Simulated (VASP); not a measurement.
# LiCdBr3 (Pm-3m) in VASP: notebook

Aim: see how the results for LiCdBr3 move with the level of theory and the settings. Levels: PBEsol, r2SCAN. Tasks: single point.

Everything below comes from runs of VASP 6.6.1. Logs are shortened: lines on timing, memory, paths and dates and some standing lists are left out, and cuts for length are marked.

**1. The cell of the first run**

It takes space group Pm-3m (No. 221, cubic). The conventional cell has a = 5.459 Å, b = 5.459 Å, c = 5.459 Å, α = 90.00°, β = 90.00°, γ = 90.00°. Within 5.1 Å of Li (site symmetry m-3m) lie 12 Br at 3.86 Å and 8 Cd at 4.73 Å. Cd (site symmetry m-3m) has 6 Br at 2.73 Å within 3.6 Å. Within 3.6 Å of Br (site symmetry 4/mmm) lie 2 Cd at 2.73 Å.

**2. Single point, PBEsol**

Contents of INCAR:

```
  PREC = Accurate
  ENCUT = 520
  EDIFF = 1E-7
  ISMEAR = 0
  SIGMA = 0.01
  LREAL = False
  LASPH = True
  NELM = 60
  ALGO = Normal
  ISIF = 2
  LWAVE = False
  LCHARG = False
  GGA = PS
  NBANDS = 26
```

Contents of KPOINTS:

```
Automatic mesh
0
Gamma
  4 4 4
```

Contents of POSCAR:

```
LiCdBr3
1.0
    5.4593862783      0.0000000000      0.0000000000
    0.0000000000      5.4593862783      0.0000000000
    0.0000000000      0.0000000000      5.4593862783
Li Cd Br
1 1 3
Direct
    0.0000000000      0.0000000000      0.0000000000
    0.5000000000      0.5000000000      0.5000000000
    0.5000000000      0.5000000000      0.0000000000
    0.5000000000      0.0000000000      0.5000000000
    0.0000000000      0.5000000000      0.5000000000
```

Potentials or basis: VASP PAW PBE potentials, release 64 (Li_sv, Cd, Br).

Started as:

```sh
$ cat potpaw_PBE.64/Li_sv/POTCAR potpaw_PBE.64/Cd/POTCAR potpaw_PBE.64/Br/POTCAR > POTCAR
$ mpirun -np 1 vasp_std > vasp.out
```

OUTCAR:

```text
PREC = Accurate
   ENCUT = 520
   EDIFF = 1E-7
   ISMEAR = 0
   LREAL = False
   LASPH = True
   NELM = 60
   ISIF = 2
   GGA = PS

 ion  position               nearest neighbor table
   1  0.000  0.000  0.000-
   2  0.500  0.500  0.500-   3 2.73   4 2.73   5 2.73   3 2.73   4 2.73   5 2.73
   3  0.500  0.500  0.000-   2 2.73   2 2.73
   4  0.500  0.000  0.500-   2 2.73   2 2.73
   5  0.000  0.500  0.500-   2 2.73   2 2.73

  LATTYP: Found a simple cubic cell.
 ALAT       =     5.4593862783

  Lattice vectors:

 A1 = (   5.4593862783,   0.0000000000,   0.0000000000)
 A2 = (   0.0000000000,   5.4593862783,   0.0000000000)
 A3 = (   0.0000000000,   0.0000000000,   5.4593862783)

Analysis of symmetry for initial positions (statically):
=====================================================================
 Subroutine PRICEL returns:
 Original cell was already a primitive cell.

 Routine SETGRP: Setting up the symmetry group for a
 simple cubic supercell.

 Subroutine GETGRP returns: Found 48 space group operations
 (whereof 48 operations were pure point group operations)
 out of a pool of 48 trial point group operations.

The static configuration has the point symmetry O_h .

Analysis of symmetry for dynamics (positions and initial velocities):
=====================================================================
 Subroutine PRICEL returns:
 Original cell was already a primitive cell.

 Routine SETGRP: Setting up the symmetry group for a
 simple cubic supercell.

 Subroutine GETGRP returns: Found 48 space group operations
 (whereof 48 operations were pure point group operations)
 out of a pool of 48 trial point group operations.

The dynamic configuration has the point symmetry O_h .

 Subroutine INISYM returns: Found 48 space group operations
 (whereof 48 operations are pure point group operations),
 and found     1 'primitive' translations

----------------------------------------------------------------------------------------

                                     Primitive cell

  volume of cell :     162.7165

  direct lattice vectors                    reciprocal lattice vectors
     5.459386278  0.000000000  0.000000000     0.183170772  0.000000000  0.000000000
     0.000000000  5.459386278  0.000000000     0.000000000  0.183170772  0.000000000
     0.000000000  0.000000000  5.459386278     0.000000000  0.000000000  0.183170772

  length of vectors
     5.459386278  5.459386278  5.459386278     0.183170772  0.183170772  0.183170772

  position of ions in fractional coordinates (direct lattice)
     0.000000000  0.000000000  0.000000000
     0.500000000  0.500000000  0.500000000
     0.500000000  0.500000000  0.000000000
     0.500000000  0.000000000  0.500000000
     0.000000000  0.500000000  0.500000000

  ion indices of the primitive-cell ions
   primitive index   ion index
                 1           1
                 2           2
                 3           3
                 4           4
                 5           5

----------------------------------------------------------------------------------------

 KPOINTS: Automatic mesh

Automatic generation of k-mesh.
 Grid dimensions read from file:
 generate k-points for:    4    4    4

 Generating k-lattice:

  Cartesian coordinates                     Fractional coordinates (reciprocal lattice)
     0.045792693  0.000000000  0.000000000     0.250000000  0.000000000  0.000000000
     0.000000000  0.045792693  0.000000000     0.000000000  0.250000000  0.000000000
     0.000000000  0.000000000  0.045792693     0.000000000  0.000000000  0.250000000

  Length of vectors
     0.045792693  0.045792693  0.045792693

  Shift w.r.t. Gamma in fractional coordinates (k-lattice)
     0.000000000  0.000000000  0.000000000

 Subroutine IBZKPT returns following result:
 ===========================================

 Found     10 irreducible k-points:

 Following reciprocal coordinates:
            Coordinates               Weight
  0.000000  0.000000  0.000000      1.000000
  0.250000  0.000000  0.000000      6.000000
  0.500000  0.000000  0.000000      3.000000
  0.250000  0.250000  0.000000     12.000000
  0.500000  0.250000  0.000000     12.000000
  0.500000  0.500000  0.000000      3.000000
  0.250000  0.250000  0.250000      8.000000
  0.500000  0.250000  0.250000     12.000000
  0.500000  0.500000  0.250000      6.000000
  0.500000  0.500000  0.500000      1.000000
   k-points           NKPTS =     10   k-points in BZ     NKDIM =     10   number of bands    NBANDS=     26
   number of dos      NEDOS =    301   number of ions     NIONS =      5
   total plane-waves  NPLWV =  74088
   dimension x,y,z NGX =    42 NGY =   42 NGZ =   42
   dimension x,y,z NGXF=    84 NGYF=   84 NGZF=   84
   ions per type =               1   1   3
   NGX,Y,Z   is equivalent  to a cutoff of  12.79, 12.79, 12.79 a.u.
   NGXF,Y,Z  is equivalent  to a cutoff of  25.58, 25.58, 25.58 a.u.
 SYSTEM =  unknown system
   PREC   = accura    normal or accurate (medium, high low for compatibility)
   ISTART =      0    job   : 0-new  1-cont  2-samecut
   ICHARG =      2    charge: 1-file 2-atom 10-const
   ISPIN  =      1    spin polarized calculation?
   LNONCOLLINEAR =      F non collinear calculations
   LSORBIT =      F    spin-orbit coupling
   LASPH  =      T    aspherical Exc in radial PAW
   ENCUT  =  520.0 eV  38.22 Ry    6.18 a.u.  10.15 10.15 10.15*2*pi/ulx,y,z
   NELM   =     60;   NELMIN=  2; NELMDL= -5     # of ELM steps
   EDIFF  = 0.1E-06   stopping-criterion for ELM
   LREAL  =      F    real-space projection
   EDIFFG = 0.1E-05   stopping-criterion for IOM
   NSW    =      0    number of steps for IOM
   IBRION =     -1    ionic relax: 0-MD 1-quasi-New 2-CG
   NFREE  =      0    steps in history (QN), initial steepest desc. (CG)
   ISIF   =      2    stress and relaxation
   ISYM   =      2    0-nonsym 1-usesym 2-fastsym
   POTIM  = 0.5000    time-step for ionic-motion
   TEBEG  =    0.0;   TEEND  =   0.0 temperature during run
   PSTRESS=    0.0 pullay stress
   NELECT =      36.0000    total number of electrons
   NUPDOWN=      -1.0000    fix difference up-down
   EMIN   =  10.00;   EMAX   =-10.00  energy-range for DOS
   EFERMI =   0.00;   METHOD = LEGACY
   ISMEAR =     0;   SIGMA  =   0.01  broadening in eV -4-tet -1-fermi 0-gaus
   EFERMI_NEDOS =   21; number of points for ismear=-14 and -15
   IALGO  =     38    algorithm
   IMIX   =      4    mixing-type and parameters
     AMIX     =   0.40;   BMIX     =  1.00
     AMIX_MAG =   1.60;   BMIX_MAG =  1.00
  volume/ion in A,a.u.               =      32.54       219.61
  Fermi-wavevector in a.u.,A,eV,Ry     =   0.990144  1.871101 13.338959  0.980386
  Thomas-Fermi vector in A             =   2.121794
   LORBIT       =      0    0 simple, 1 ext, 2 COOP (PROOUT), +10 PAW based schemes
   GGA     = PS    functional components
   LHFCALC =     F    Hartree Fock is set to
   AEXX    =    0.0000 exact exchange contribution
   IVDW    =     0    specifies the selected vdW correction
   LEPSILON=     F    determine dielectric tensor
   LRPA    =     F    only Hartree local field effects (RPA)
 non-spin polarized calculation
 Gauss-broadening in eV      SIGMA  =   0.01
  energy-cutoff  :      520.00
  volume of cell :      162.72
 maximum number of plane-waves:      4416
 NGX is ok and might be reduce to    42
   NGX = 21   NGY = 21   NGZ = 21

 number of electron      36.0000002 magnetization

 Free energy of the ion-electron system (eV)
  ---------------------------------------------------
  ext. energy  EPLUGINS =         0.00000000
  ---------------------------------------------------
  free energy    TOTEN  =       -12.77619156 eV

  energy without entropy =      -12.77619156  energy(sigma->0) =      -12.77619156

 E-fermi :  -0.7416     XC(G=0):  -7.6351

 val. band max:       -0.8054949289   @ k =   0.5000   0.5000   0.5000
 cond. band min:      -0.0997451605   @ k =   0.0000   0.0000   0.0000
 fundamental gap:      0.7057497684
 Fermi energy:        -0.7415605504

 k-point     1 :       0.0000    0.0000    0.0000
  band No.  band energies     occupation
      1     -47.6006      2.00000
      2     -14.4932      2.00000
      3     -13.9494      2.00000
      4     -13.9494      2.00000
      5      -7.8493      2.00000
      6      -7.8493      2.00000
[... 18 lines left out ...]
     25       6.6219      0.00000
     26       7.0657      0.00000

 k-point     2 :       0.2500    0.0000    0.0000
  band No.  band energies     occupation
      1     -47.6005      2.00000
      2     -14.4158      2.00000
      3     -13.9788      2.00000
      4     -13.9473      2.00000
      5      -7.9373      2.00000
      6      -7.8635      2.00000
[... 18 lines left out ...]
     25       7.3031      0.00000
     26       7.7158      0.00000

 k-point     3 :       0.5000    0.0000    0.0000
  band No.  band energies     occupation
      1     -47.6005      2.00000
      2     -14.3187      2.00000
      3     -14.0265      2.00000
      4     -13.9453      2.00000
      5      -8.2029      2.00000
      6      -7.8775      2.00000
[... 18 lines left out ...]
     25       7.7126      0.00000
     26       7.9964      0.00000

 k-point     4 :       0.2500    0.2500    0.0000
  band No.  band energies     occupation
      1     -47.6005      2.00000
      2     -14.3396      2.00000
      3     -13.9847      2.00000
      4     -13.9639      2.00000
      5      -8.0310      2.00000
      6      -7.8792      2.00000
[... 18 lines left out ...]
     25       7.7707      0.00000
     26       7.8696      0.00000

 k-point     5 :       0.5000    0.2500    0.0000
  band No.  band energies     occupation
      1     -47.6006      2.00000
      2     -14.2419      2.00000
      3     -14.0231      2.00000
      4     -13.9678      2.00000
      5      -8.2350      2.00000
      6      -7.8944      2.00000
[... 18 lines left out ...]
     25       7.4575      0.00000
     26       7.7211      0.00000

 k-point     6 :       0.5000    0.5000    0.0000
  band No.  band energies     occupation
      1     -47.6006      2.00000
      2     -14.1338      2.00000
      3     -14.0196      2.00000
      4     -14.0196      2.00000
      5      -8.3212      2.00000
      6      -8.0177      2.00000
[... 18 lines left out ...]
     25       5.6453      0.00000
     26       7.7398      0.00000

 k-point     7 :       0.2500    0.2500    0.2500
  band No.  band energies     occupation
      1     -47.6006      2.00000
      2     -14.2668      2.00000
      3     -13.9820      2.00000
      4     -13.9820      2.00000
      5      -8.0302      2.00000
      6      -8.0302      2.00000
[... 18 lines left out ...]
     25       6.9920      0.00000
     26       7.6869      0.00000

 k-point     8 :       0.5000    0.2500    0.2500
  band No.  band energies     occupation
      1     -47.6006      2.00000
      2     -14.1723      2.00000
      3     -14.0196      2.00000
      4     -13.9792      2.00000
      5      -8.2502      2.00000
      6      -8.0292      2.00000
[... 18 lines left out ...]
     25       6.6557      0.00000
     26       7.4271      0.00000

 k-point     9 :       0.5000    0.5000    0.2500
  band No.  band energies     occupation
      1     -47.6006      2.00000
      2     -14.0747      2.00000
      3     -14.0162      2.00000
      4     -14.0162      2.00000
      5      -8.3209      2.00000
      6      -8.1574      2.00000
[... 18 lines left out ...]
     25       5.8561      0.00000
     26       6.8213      0.00000

 k-point    10 :       0.5000    0.5000    0.5000
  band No.  band energies     occupation
      1     -47.6006      2.00000
      2     -14.0127      2.00000
      3     -14.0127      2.00000
      4     -14.0127      2.00000
      5      -8.3206      2.00000
      6      -8.3206      2.00000
[... 18 lines left out ...]
     25       6.3004      0.00000
     26       6.5501      0.00000

------------------------ aborting loop because EDIFF is reached ----------------------------------------

  FORCE on cell =-STRESS in cart. coord.  units (eV):
  Direction    XX          YY          ZZ          XY          YZ          ZX
  --------------------------------------------------------------------------------------
  -------------------------------------------------------------------------------------
  Total       -0.8240176     -0.8240176     -0.8240176     -0.0000000     -0.0000000     -0.0000000
  in kB       -8.1136377     -8.1136377     -8.1136377     -0.0000000     -0.0000000     -0.0000000
  external PRESSURE =      -8.1136377 kB  Pullay stress =       0.0000000 kB

 VOLUME and BASIS-vectors are now :
 -----------------------------------------------------------------------------
  energy-cutoff  :      520.00
  volume of cell :      162.72
      direct lattice vectors                 reciprocal lattice vectors
     5.459386278  0.000000000  0.000000000     0.183170772  0.000000000  0.000000000
     0.000000000  5.459386278  0.000000000     0.000000000  0.183170772  0.000000000
     0.000000000  0.000000000  5.459386278     0.000000000  0.000000000  0.183170772

 POSITION                                       TOTAL-FORCE (eV/Angst)
 -----------------------------------------------------------------------------------
      0.00000      0.00000      0.00000         0.000000      0.000000      0.000000
      2.72969      2.72969      2.72969         0.000000      0.000000      0.000000
      2.72969      2.72969      0.00000         0.000000      0.000000      0.000000
      2.72969      0.00000      2.72969         0.000000      0.000000      0.000000
      0.00000      2.72969      2.72969         0.000000      0.000000      0.000000
 -----------------------------------------------------------------------------------
    total drift:                                0.000000     -0.000000     -0.000000

  FREE ENERGIE OF THE ION-ELECTRON SYSTEM (eV)
  ---------------------------------------------------
  free  energy   TOTEN  =       -12.7761915607 eV

  energy  without entropy=      -12.7761915607  energy(sigma->0) =      -12.77619156
```

Run time: 66 s. Hardware: 1 thread of Intel Xeon Platinum 8124M at 3.00GHz (Skylake/Cascade Lake), shared host; peak memory 0.27 GiB.

What came out:

```
Free energy            : -12.7762 eV
Band gap on the k mesh : 0.71 eV, indirect (least direct gap 1.29 eV)
```

Levels at points of the mesh, in eV from the valence-band top:
| k point | band 15 | band 16 | band 17 | band 18 | band 19 | band 20 | band 21 | band 22 |
| --- | --- | --- | --- | --- | --- | --- | --- | --- |
| (0.00, 0.00, 0.00) | -0.74 | -0.59 | -0.59 | -0.59 | 0.71 | 3.06 | 7.04 | 7.04 |
| (0.50, 0.00, 0.00) | -1.00 | -0.92 | -0.63 | -0.63 | 3.73 | 4.69 | 4.83 | 6.57 |
| (0.50, 0.50, 0.00) | -0.96 | -0.96 | -0.05 | -0.01 | 4.91 | 5.52 | 5.87 | 5.91 |
| (0.50, 0.50, 0.50) | -0.05 | -0.05 | 0.00 | 0.00 | 3.79 | 5.33 | 5.33 | 5.33 |

Caveat: the cutoff is under 1.25 times the usual one of these potentials, so pressure, stress and relaxed cells hold a basis-set (Pulay) error; the PAW data sets were made with another functional, which shifts forces and pressure a little. Expect the measured gap to be larger: semilocal functionals such as PBEsol lack the derivative discontinuity.

**3. Single point, r2SCAN**

Contents of POSCAR:

```
LiCdBr3
1.0
    5.4593862780      0.0000000000      0.0000000000
    0.0000000000      7.7207381170      0.0000000000
    0.0000000000      3.8603690590      3.8603690590
Li Cd Br
1 1 3
Direct
    0.0000000000      0.0000000000      0.0000000000
    0.5000000000      0.5000000000      0.0000000000
    0.0000000000      0.5000000000      0.0000000000
    0.5000000000      0.0000000000      0.5000000000
    0.5000000000      0.5000000000      0.5000000000
```

Contents of INCAR.step1:

```
  PREC = Accurate
  ENCUT = 520
  ISMEAR = 0
  SIGMA = 0.01
  LREAL = False
  LASPH = True
  NELM = 100
  NBANDS = 26
  GGA = PE
  ALGO = Normal
  EDIFF = 1E-4
  LWAVE = True
  LCHARG = False
```

Contents of INCAR.step2:

```
  PREC = Accurate
  ENCUT = 520
  EDIFF = 1E-7
  ISMEAR = 0
  SIGMA = 0.01
  LREAL = False
  LASPH = True
  NELM = 100
  ALGO = Normal
  ISIF = 2
  LWAVE = False
  LCHARG = False
  METAGGA = R2SCAN
  LMIXTAU = True
  NBANDS = 26
  ISTART = 1
```

Contents of KPOINTS:

```
regular mesh
0
Gamma
  6 6 6
```

Potentials or basis: VASP PAW PBE potentials, release 64 (Li_sv, Cd, Br).

Started as:

```sh
$ cat potpaw_PBE.64/Li_sv/POTCAR potpaw_PBE.64/Cd/POTCAR potpaw_PBE.64/Br/POTCAR > POTCAR
$ cp INCAR.step1 INCAR
$ mpirun -np 1 vasp_std > vasp.out
$ cp INCAR.step2 INCAR
$ mpirun -np 1 vasp_std > vasp.out
```

It took 11 min on 1 thread of Intel Xeon Platinum 8124M at 3.00GHz (Skylake/Cascade Lake), shared host; peak memory 0.4 GiB.

It converged, with:

| Item | Value |
| --- | --- |
| Free energy | -67.3204 eV |
| Band gap on the k mesh | 1.49 eV, indirect (least direct gap 2.08 eV) |

Levels at points of the mesh, in eV from the valence-band top:
```
           k point  band 15  band 16  band 17  band 18  band 19  band 20  band 21  band 22
(0.00, 0.00, 0.00)    -0.75    -0.58    -0.58    -0.58     1.49     3.75     7.73     7.73
(0.50, 0.00, 0.00)    -1.00    -0.92    -0.63    -0.63     4.35     5.40     5.52     7.30
(0.50, 0.50, 0.00)    -0.96    -0.96    -0.05    -0.01     5.65     6.22     6.54     6.68
(0.50, 0.00, 0.50)    -0.04    -0.04     0.00     0.00     4.47     6.21     6.21     6.21
```

Caveat: the cutoff is under 1.25 times the usual one of these potentials, so pressure, stress and relaxed cells hold a basis-set (Pulay) error; the PAW data sets were made with another functional, which shifts forces and pressure a little.
